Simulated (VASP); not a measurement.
All values below come from PBE GGA, VASP's PBE PAW potentials (set 64) (plane waves; VASP).

Input for VASP

**INCAR**
```
SYSTEM=Li(111) slab
PREC=Normal; ENCUT=450; LREAL=.False.
LASPH=.True.
EDIFF=1E-6; NELM=100; NELMIN=4
ALGO=Normal
ISMEAR=1; SIGMA=0.1
GGA=PE
LWAVE=.False.; LCHARG=.False.; LORBIT=11
LVHAR=.True.
DIPOL=0.5 0.5 0.5
LDIPOL=.True.; IDIPOL=3
```

**POSCAR**
```
Li(111) slab
1
    4.8494829232     0.0000000000     0.0000000000
   -2.4247419529     4.1997760817     0.0000000000
    0.0000000000     0.0000000000    24.6372288955
Li
10
Direct
  0.0000000000   0.0000000000   0.3148191155
  0.6666670000   0.3333330000   0.3696350548
  0.3333330000   0.6666670000   0.3893435641
  0.0000000000   0.0000000000   0.4356086444
  0.6666670000   0.3333330000   0.4883424405
  0.3333330000   0.6666670000   0.5116575595
  0.0000000000   1.0000000000   0.5643913556
  0.6666670000   0.3333330000   0.6106564359
  0.3333330000   0.6666670000   0.6303649452
  0.0000000000   0.0000000000   0.6851808845
```

File KPOINTS:
```
Automatic mesh
0
Gamma
7 7 1
0 0 0
```

POTCAR, in this order: Li_sv (PBE.64 set). Program: vasp_std. Read from the step before: WAVECAR.

Output

File OSZICAR:
```
       N       E                     dE             d eps       ncg     rms          rms(c)
DAV:   1    -0.177075503925E+02   -0.17708E+02   -0.10177E-04   454   0.460E-02    0.114E-02
DAV:   2    -0.177075294232E+02    0.20969E-04   -0.83570E-05   375   0.327E-02    0.545E-03
DAV:   3    -0.177075274976E+02    0.19256E-05   -0.92346E-06   345   0.112E-02    0.328E-03
DAV:   4    -0.177075275925E+02   -0.94828E-07   -0.92816E-07   339   0.456E-03
   1 F= -.17707528E+02 E0= -.17707235E+02  d E =-.877144E-03
```

OUTCAR:
```
------------------------ aborting loop because EDIFF is reached ----------------------------------------
  FORCE on cell =-STRESS in cart. coord.  units (eV):
  Direction    XX          YY          ZZ          XY          YZ          ZX
  --------------------------------------------------------------------------------------
  Total       -2.2086838     -2.2086845     -1.7700966      0.0000003      0.0000000     -0.0000000
  in kB       -7.0522988     -7.0523011     -5.6518956      0.0000008      0.0000000     -0.0000000
  external PRESSURE =      -6.5854985 kB  Pullay stress =       0.0000000 kB
  volume of cell :      501.78
      direct lattice vectors                 reciprocal lattice vectors
     4.849482923  0.000000000  0.000000000     0.206207552  0.119053990  0.000000000
    -2.424741953  4.199776082  0.000000000     0.000000000  0.238107933  0.000000000
     0.000000000  0.000000000 24.637228896     0.000000000  0.000000000  0.040588980
 POSITION                                       TOTAL-FORCE (eV/Angst)
 -----------------------------------------------------------------------------------
      0.00000      0.00000      7.75627         0.000000     -0.000000      0.006462
      2.42474      1.39992      9.10678        -0.000000      0.000000      0.016200
     -0.00000      2.79985      9.59235         0.000000     -0.000000     -0.009173
      0.00000      0.00000     10.73219         0.000000      0.000000      0.012634
      2.42474      1.39992     12.03140        -0.000000     -0.000000     -0.008804
     -0.00000      2.79985     12.60582         0.000000      0.000000      0.008804
      0.00000      0.00000     13.90504         0.000000      0.000000     -0.012634
      2.42474      1.39992     15.04488        -0.000000      0.000000      0.009173
     -0.00000      2.79985     15.53045         0.000000     -0.000000     -0.016200
      0.00000      0.00000     16.88096         0.000000     -0.000000     -0.006462
 -----------------------------------------------------------------------------------
    total drift:                                0.000000      0.000000      0.000000
  FREE ENERGIE OF THE ION-ELECTRON SYSTEM (eV)
  ---------------------------------------------------
  free  energy   TOTEN  =       -17.7075275925 eV

  energy  without entropy=      -17.7066504483  energy(sigma->0) =      -17.70723521

 total charge

# of ion       s       p       d       tot
------------------------------------------
    1        2.030   0.021   0.000   2.051
    2        2.034   0.039   0.000   2.073
    3        2.032   0.040   0.000   2.072
    4        2.029   0.042   0.000   2.071
    5        2.030   0.041   0.000   2.071
    6        2.030   0.041   0.000   2.071
    7        2.029   0.042   0.000   2.071
    8        2.032   0.040   0.000   2.072
    9        2.034   0.039   0.000   2.073
   10        2.030   0.021   0.000   2.051
--------------------------------------------------
tot         20.311   0.365   0.000  20.675
```
(Selected blocks of OUTCAR.)

### OUTCAR
```
 val. band max:       -1.3827110174   @ k =   0.2857   0.1429   0.0000

 cond. band min:      -1.3169261866   @ k =   0.4286   0.1429   0.0000


 Fermi energy:        -1.3305339757

 k-point     1 :       0.0000    0.0000    0.0000
  band No.  band energies     occupation
      1     -48.9304      2.00000
      2     -48.9304      2.00000
      3     -48.0786      2.00000
      4     -48.0786      2.00000
      5     -47.9881      2.00000
      6     -47.9692      2.00000
      7     -47.9261      2.00000
      8     -47.9261      2.00000
      9     -47.7246      2.00000
     10     -47.7228      2.00000
     11      -4.6392      2.00000
     12      -4.0629      2.00000
     13      -3.1032      2.00000
     14      -2.1009      2.00000
     15      -0.7580     -0.00000
     16       0.1416     -0.00000
     17       1.0722      0.00000
     18       1.2460      0.00000
     19       1.2460      0.00000
     20       1.3282      0.00000
     21       1.3283      0.00000

 k-point     2 :       0.1429    0.0000    0.0000
  band No.  band energies     occupation
      1     -48.9304      2.00000
      2     -48.9304      2.00000
      3     -48.0785      2.00000
      4     -48.0785      2.00000
      5     -47.9872      2.00000
      6     -47.9701      2.00000
      7     -47.9262      2.00000
      8     -47.9262      2.00000
      9     -47.7247      2.00000
     10     -47.7228      2.00000
     11      -4.5095      2.00000
     12      -3.9321      2.00000
     13      -2.9694      2.00000
     14      -1.9614      2.00000
     15      -0.6432     -0.00000
     16      -0.0626     -0.00000
     17       0.1824     -0.00000
     18       0.2712     -0.00000
     19       0.6691     -0.00000
     20       0.9433      0.00000
     21       1.1819      0.00000

 k-point     3 :       0.2857    0.0000    0.0000
  band No.  band energies     occupation
      1     -48.9304      2.00000
      2     -48.9304      2.00000
      3     -48.0782      2.00000
...
```

At this cut-off the stress carries a Pulay error, which pulls relaxed volumes low.

The cell is a thin slab with vacuum, built from Li (bcc): (111) face.
